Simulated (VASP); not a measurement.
# LiGa3 (Fm-3m) in VASP: a series of runs, part 2 of 2

VASP 6.6.1. Earlier steps stand in the parts before.

**3. Single point, PBEsol+D4**

This run uses another cell than the first one, of 16.00 Å³/atom.

The input, INCAR:

```
SYSTEM = LiGa3
ALGO = Normal ; EDIFF = 1E-6
ENCUT = 750 ; GGA = PS
GGA_COMPAT = .False. ; ISIF = 2
ISMEAR = 0 ; IVDW = 13
LASPH = .True. ; LCHARG = .True.
LELF = .True. ; LREAL = .False.
LVHAR = .True. ; LWAVE = .False.
NBANDS = 29 ; NELM = 120
PREC = Accurate ; SIGMA = 0.05
```

The input, KPOINTS:

```
k-points
0
Gamma
  6 6 6
  0 0 0
```

The input, POSCAR:

```
LiGa3
1.0
    0.0000000000      3.1748611250      3.1748611250
    3.1748611250      0.0000000000      3.1748611250
    3.1748611250      3.1748611250      0.0000000000
Li Ga
1 3
Direct
    0.0000000000      0.0000000000      0.0000000000
    0.5000000000      0.5000000000      0.5000000000
    0.2500000000      0.2500000000      0.2500000000
    0.7500000000      0.7500000000      0.7500000000
```

Potentials or basis: VASP PAW PBE potentials, release 64 (Li_sv, Ga_d).

Launch:

```console
> cat potpaw_PBE.64/Li_sv/POTCAR potpaw_PBE.64/Ga_d/POTCAR > POTCAR
> mpirun -np 1 vasp_std > vasp.out
```

OUTCAR:

```text
SYSTEM = LiGa3
   EDIFF = 1E-6
   ENCUT = 750
   GGA = PS
   ISIF = 2
   ISMEAR = 0
   IVDW = 13
   LASPH = .True.
   LREAL = .False.
   NELM = 120
   PREC = Accurate

 ion  position               nearest neighbor table
   1  0.000  0.000  0.000-   4 2.75   4 2.75   4 2.75   3 2.75   4 2.75   3 2.75   3 2.75   3 2.75

   2  0.500  0.500  0.500-   3 2.75   3 2.75   3 2.75   3 2.75   4 2.75   4 2.75   4 2.75   4 2.75

   3  0.250  0.250  0.250-   1 2.75   1 2.75   1 2.75   1 2.75   2 2.75   2 2.75   2 2.75   2 2.75

   4  0.750  0.750  0.750-   2 2.75   2 2.75   2 2.75   1 2.75   2 2.75   1 2.75   1 2.75   1 2.75

  LATTYP: Found a face centered cubic cell.
 ALAT       =     6.3497222500

  Lattice vectors:

 A1 = (   0.0000000000,   3.1748611250,   3.1748611250)
 A2 = (   3.1748611250,   0.0000000000,   3.1748611250)
 A3 = (   3.1748611250,   3.1748611250,   0.0000000000)

Analysis of symmetry for initial positions (statically):
=====================================================================
 Subroutine PRICEL returns:
 Original cell was already a primitive cell.

 Routine SETGRP: Setting up the symmetry group for a
 face centered cubic supercell.

 Subroutine GETGRP returns: Found 48 space group operations
 (whereof 48 operations were pure point group operations)
 out of a pool of 48 trial point group operations.

The static configuration has the point symmetry O_h .

Analysis of symmetry for dynamics (positions and initial velocities):
=====================================================================
 Subroutine PRICEL returns:
 Original cell was already a primitive cell.

 Routine SETGRP: Setting up the symmetry group for a
 face centered cubic supercell.

 Subroutine GETGRP returns: Found 48 space group operations
 (whereof 48 operations were pure point group operations)
 out of a pool of 48 trial point group operations.

The dynamic configuration has the point symmetry O_h .

 Subroutine INISYM returns: Found 48 space group operations
 (whereof 48 operations are pure point group operations),
 and found     1 'primitive' translations

----------------------------------------------------------------------------------------

                                     Primitive cell

  volume of cell :      64.0036

  direct lattice vectors                    reciprocal lattice vectors
     0.000000000  3.174861125  3.174861125    -0.157487203  0.157487203  0.157487203
     3.174861125  0.000000000  3.174861125     0.157487203 -0.157487203  0.157487203
     3.174861125  3.174861125  0.000000000     0.157487203  0.157487203 -0.157487203

  length of vectors
     4.489931662  4.489931662  4.489931662     0.272775838  0.272775838  0.272775838

  position of ions in fractional coordinates (direct lattice)
     0.000000000  0.000000000  0.000000000
     0.500000000  0.500000000  0.500000000
     0.250000000  0.250000000  0.250000000
     0.750000000  0.750000000  0.750000000

  ion indices of the primitive-cell ions
   primitive index   ion index
                 1           1
                 2           2
                 3           3
                 4           4

----------------------------------------------------------------------------------------

 KPOINTS: k-points

Automatic generation of k-mesh.
 Grid dimensions read from file:
 generate k-points for:    6    6    6

 Generating k-lattice:

  Cartesian coordinates                     Fractional coordinates (reciprocal lattice)
    -0.026247867  0.026247867  0.026247867     0.166666667  0.000000000  0.000000000
     0.026247867 -0.026247867  0.026247867     0.000000000  0.166666667  0.000000000
     0.026247867  0.026247867 -0.026247867     0.000000000  0.000000000  0.166666667

  Length of vectors
     0.045462640  0.045462640  0.045462640

  Shift w.r.t. Gamma in fractional coordinates (k-lattice)
     0.000000000  0.000000000  0.000000000

 Subroutine IBZKPT returns following result:
 ===========================================

 Found     16 irreducible k-points:

 Following reciprocal coordinates:
            Coordinates               Weight
  0.000000  0.000000  0.000000      1.000000
  0.166667  0.000000  0.000000      8.000000
  0.333333  0.000000  0.000000      8.000000
  0.500000  0.000000  0.000000      4.000000
  0.166667  0.166667  0.000000      6.000000
  0.333333  0.166667  0.000000     24.000000
[... 8 lines left out ...]
 -0.333333  0.333333  0.166667     24.000000
 -0.333333  0.500000  0.166667     12.000000
   k-points           NKPTS =     16   k-points in BZ     NKDIM =     16   number of bands    NBANDS=     29
   number of dos      NEDOS =    301   number of ions     NIONS =      4
   total plane-waves  NPLWV =  64000
   dimension x,y,z NGX =    40 NGY =   40 NGZ =   40
   dimension x,y,z NGXF=    80 NGYF=   80 NGZF=   80
   ions per type =               1   3
   NGX,Y,Z   is equivalent  to a cutoff of  14.81, 14.81, 14.81 a.u.
   NGXF,Y,Z  is equivalent  to a cutoff of  29.62, 29.62, 29.62 a.u.
 SYSTEM =  LiGa3
   PREC   = accura    normal or accurate (medium, high low for compatibility)
   ISTART =      0    job   : 0-new  1-cont  2-samecut
   ICHARG =      2    charge: 1-file 2-atom 10-const
   ISPIN  =      1    spin polarized calculation?
   LNONCOLLINEAR =      F non collinear calculations
   LSORBIT =      F    spin-orbit coupling
   LASPH  =      T    aspherical Exc in radial PAW
   ENCUT  =  750.0 eV  55.12 Ry    7.42 a.u.  10.03 10.03 10.03*2*pi/ulx,y,z
   NELM   =    120;   NELMIN=  2; NELMDL= -5     # of ELM steps
   EDIFF  = 0.1E-05   stopping-criterion for ELM
   LREAL  =      F    real-space projection
   EDIFFG = 0.1E-04   stopping-criterion for IOM
   NSW    =      0    number of steps for IOM
   IBRION =     -1    ionic relax: 0-MD 1-quasi-New 2-CG
   NFREE  =      0    steps in history (QN), initial steepest desc. (CG)
   ISIF   =      2    stress and relaxation
   ISYM   =      2    0-nonsym 1-usesym 2-fastsym
   POTIM  = 0.5000    time-step for ionic-motion
   TEBEG  =    0.0;   TEEND  =   0.0 temperature during run
   PSTRESS=    0.0 pullay stress
   NELECT =      42.0000    total number of electrons
   NUPDOWN=      -1.0000    fix difference up-down
   EMIN   =  10.00;   EMAX   =-10.00  energy-range for DOS
   EFERMI =   0.00;   METHOD = LEGACY
   ISMEAR =     0;   SIGMA  =   0.05  broadening in eV -4-tet -1-fermi 0-gaus
   EFERMI_NEDOS =   21; number of points for ismear=-14 and -15
   IALGO  =     38    algorithm
   IMIX   =      4    mixing-type and parameters
     AMIX     =   0.40;   BMIX     =  1.00
     AMIX_MAG =   1.60;   BMIX_MAG =  1.00
  volume/ion in A,a.u.               =      16.00       107.98
  Fermi-wavevector in a.u.,A,eV,Ry     =   1.422623  2.688368 27.536240  2.023857
  Thomas-Fermi vector in A             =   2.543307
   LORBIT       =      0    0 simple, 1 ext, 2 COOP (PROOUT), +10 PAW based schemes
   GGA     = PS    functional components
   LHFCALC =     F    Hartree Fock is set to
   AEXX    =    0.0000 exact exchange contribution
   IVDW    =    13    specifies the selected vdW correction
   LEPSILON=     F    determine dielectric tensor
   LRPA    =     F    only Hartree local field effects (RPA)
 non-spin polarized calculation
 Gauss-broadening in eV      SIGMA  =   0.05
  energy-cutoff  :      750.00
  volume of cell :       64.00
 maximum number of plane-waves:      3003
   NGX = 21   NGY = 21   NGZ = 21

 number of electron      41.9999999 magnetization

 Free energy of the ion-electron system (eV)
  ---------------------------------------------------
  ext. energy  EPLUGINS =         0.00000000
  ---------------------------------------------------
  free energy    TOTEN  =       -12.55018296 eV

  energy without entropy =      -12.54581960  energy(sigma->0) =      -12.54800128

 E-fermi :   5.7896     XC(G=0): -10.9726

 val. band max:        5.7720690601   @ k =   0.3333   0.3333   0.0000
 cond. band min:       5.7973543926   @ k =  -0.3333   0.3333   0.1667
 fundamental gap:      0.0252853325
 Fermi energy:         5.7895894808

 k-point     1 :       0.0000    0.0000    0.0000
  band No.  band energies     occupation
      1     -40.3887      2.00000
      2      -9.4595      2.00000
      3      -9.4595      2.00000
      4      -9.3968      2.00000
      5      -9.3968      2.00000
      6      -9.3968      2.00000
[... 501 lines left out ...]
     28      13.9005      0.00000
     29      15.2953      0.00000

------------------------ aborting loop because EDIFF is reached ----------------------------------------

  DFT-D4 for vdW energy calculation

  Edisp (eV):   -0.84479

  FORCE on cell =-STRESS in cart. coord.  units (eV):
  Direction    XX          YY          ZZ          XY          YZ          ZX
  --------------------------------------------------------------------------------------
  -------------------------------------------------------------------------------------
  Total      -0.03153    -0.03153    -0.03153    -0.00000    -0.00000     0.00000
  in kB      -0.78928    -0.78928    -0.78928    -0.00000    -0.00000     0.00000
  external pressure =       -0.79 kB  Pullay stress =        0.00 kB

 VOLUME and BASIS-vectors are now :
 -----------------------------------------------------------------------------
  energy-cutoff  :      750.00
  volume of cell :       64.00
      direct lattice vectors                 reciprocal lattice vectors
     0.000000000  3.174861125  3.174861125    -0.157487203  0.157487203  0.157487203
     3.174861125  0.000000000  3.174861125     0.157487203 -0.157487203  0.157487203
     3.174861125  3.174861125  0.000000000     0.157487203  0.157487203 -0.157487203

 POSITION                                       TOTAL-FORCE (eV/Angst)
 -----------------------------------------------------------------------------------
      0.00000      0.00000      0.00000         0.000000      0.000000      0.000000
      3.17486      3.17486      3.17486         0.000000      0.000000      0.000000
      1.58743      1.58743      1.58743        -0.000000     -0.000000     -0.000000
      4.76229      4.76229      4.76229         0.000000     -0.000000      0.000000
 -----------------------------------------------------------------------------------
    total drift:                               -0.000000     -0.000000      0.000000

  FREE ENERGIE OF THE ION-ELECTRON SYSTEM (eV)
  ---------------------------------------------------
  free  energy   TOTEN  =       -13.3949728695 eV

  energy  without entropy=      -13.3906095127  energy(sigma->0) =      -13.39279119
```

OSZICAR:

```text
N       E                     dE             d eps       ncg     rms          rms(c)
DAV:   1     0.305275839301E+03    0.30528E+03   -0.25092E+04   975   0.324E+03
DAV:   2     0.253014007176E+02   -0.27997E+03   -0.27260E+03   936   0.587E+02
DAV:   3    -0.111543981554E+02   -0.36456E+02   -0.35709E+02  1166   0.155E+02
DAV:   4    -0.126905923436E+02   -0.15362E+01   -0.15205E+01  1365   0.297E+01
DAV:   5    -0.127565005193E+02   -0.65908E-01   -0.65837E-01  1333   0.477E+00    0.219E+00
DAV:   6    -0.125856933466E+02    0.17081E+00   -0.36271E-01  1292   0.887E+00    0.101E+00
DAV:   7    -0.125550174714E+02    0.30676E-01   -0.64527E-02  1228   0.383E+00    0.316E-01
DAV:   8    -0.125503347555E+02    0.46827E-02   -0.92436E-03  1371   0.389E+00    0.618E-02
DAV:   9    -0.125501734396E+02    0.16132E-03   -0.18628E-03  1566   0.102E+00    0.340E-02
DAV:  10    -0.125501620304E+02    0.11409E-04   -0.17213E-04  1392   0.673E-01    0.137E-02
DAV:  11    -0.125501826900E+02   -0.20660E-04   -0.21078E-04  1095   0.119E-01    0.329E-03
DAV:  12    -0.125501829571E+02   -0.26715E-06   -0.37114E-06  1009   0.155E-02
   1 F= -.13394973E+02 E0= -.13392791E+02  d E =-.436336E-02
```

Wall time 28 s (1 thread of AMD EPYC 9R45 (Zen 5), shared host); peak memory 0.22 GiB.

What came out:

| Item | Value |
| --- | --- |
| Free energy | -13.3950 eV |
| Pressure | -0.1 GPa |
| Band gap on the k mesh | zero (bands 21 and 22 overlap by 0.39 eV) |
| Dispersion energy per atom | -0.211 eV |

Caveat: the PAW data sets were made with another functional, which shifts forces and pressure a little.

**4. Relaxation of cell and atoms, PBEsol+D4**

This run uses another cell than the first one, of 16.85 Å³/atom.

The input, INCAR:

```
PREC = Accurate ; ENCUT = 750
EDIFF = 1E-7 ; ISMEAR = 0
SIGMA = 0.05 ; LREAL = False
LASPH = True ; NELM = 120
ALGO = Normal ; ISIF = 3
LWAVE = False ; LCHARG = False
GGA = PS ; IVDW = 13
IBRION = 2 ; NSW = 80
EDIFFG = -0.02 ; GGA_COMPAT = False
NELMIN = 4
```

The input, KPOINTS:

```
regular mesh
0
Gamma
  6 6 6
```

The input, POSCAR:

```
LiGa3
1.0
    0.0000000000      3.2300000000      3.2300000000
    3.2300000000      0.0000000000      3.2300000000
    3.2300000000      3.2300000000      0.0000000000
Li Ga
1 3
Direct
    0.0000000000      0.0000000000      0.0000000000
    0.5000000000      0.5000000000      0.5000000000
    0.2500000000      0.2500000000      0.2500000000
    0.7500000000      0.7500000000      0.7500000000
```

Launch:

```console
> cat potpaw_PBE.64/Li_sv/POTCAR potpaw_PBE.64/Ga_d/POTCAR > POTCAR
> mpirun -np 1 vasp_std > vasp.out
```

Wall time 81 s (1 thread of AMD EPYC 9R45 (Zen 5), shared host); peak memory 0.25 GiB.

Results (log left out):

* Free energy: -13.3957 eV
* Relaxed volume: 15.98 Å³/atom
* Relaxed cell: a = 4.488 Å, b = 4.488 Å, c = 4.488 Å, α = 60.00°, β = 60.00°, γ = 60.00°
* Space group after relaxing (to 0.1 Å): Fm-3m (No. 225)
* Energy gained by relaxing: 7.7 meV/atom
* Ionic steps: 3
* Pressure after relaxing: -0.1 GPa
* Band gap on the k mesh: zero (bands 21 and 22 overlap by 0.39 eV)
* Dispersion energy per atom: -0.211 eV

The path:
| step | energy change (eV) | largest force (eV/Å) | pressure (GPa) | volume (Å³) |
| --- | --- | --- | --- | --- |
| 1 | 0.0000 | 0.0000 | -2.57 | 67.40 |
| 2 | -0.0284 | 0.0000 | -0.79 | 64.79 |
| 3 | -0.0307 | 0.0000 | -0.11 | 63.94 |

Final structure:
```
Li Ga
1.0
     0.00000    3.17380    3.17380
     3.17380    0.00000    3.17380
     3.17380    3.17380    0.00000
Li Ga
1 3
Direct
  0.00000 0.00000 0.00000
  0.50000 0.50000 0.50000
  0.25000 0.25000 0.25000
  0.75000 0.75000 0.75000
```

Levels at points of the mesh, in eV from the Fermi level:
```tsv
k point	band 19	band 20	band 21	band 22	band 23	band 24
(0.00, 0.00, 0.00)	-0.05	-0.05	-0.05	0.56	0.56	0.56
(0.50, 0.00, 0.00)	-2.05	-1.26	-1.26	-0.05	-0.05	1.48
(0.50, 0.50, 0.00)	-4.45	-3.73	-3.73	-0.38	6.14	6.14
```

Caveat: the PAW data sets were made with another functional, which shifts forces and pressure a little.

**5. Summary**

```tsv
task	cell	gap on the mesh (eV)	pressure (GPa)
single point	a = 4.243 Å, angles 60.0°, 4 atoms	none	14.9
single point	a = 4.490 Å, angles 60.0°, 4 atoms	none	-0.1
relaxation of cell and atoms	relaxed from a = 4.568 Å, angles 60.0°, 4 atoms	none	-0.1
```

Alike in all rows: level PBEsol+D4; potentials or basis VASP PAW PBE potentials, release 64 (Li_sv, Ga_d); no spin polarisation; k mesh 6 × 6 × 6; cutoff (eV) 750; smearing gaussian 0.05 eV.

Caveats: the PAW data sets were made with another functional, which shifts forces and pressure a little; the cell stands under pressure (at least some runs).

Absolute energies hang on the potentials; compare differences alone.

The gap in the log of VASP goes by the Fermi energy; the results here count the filled bands.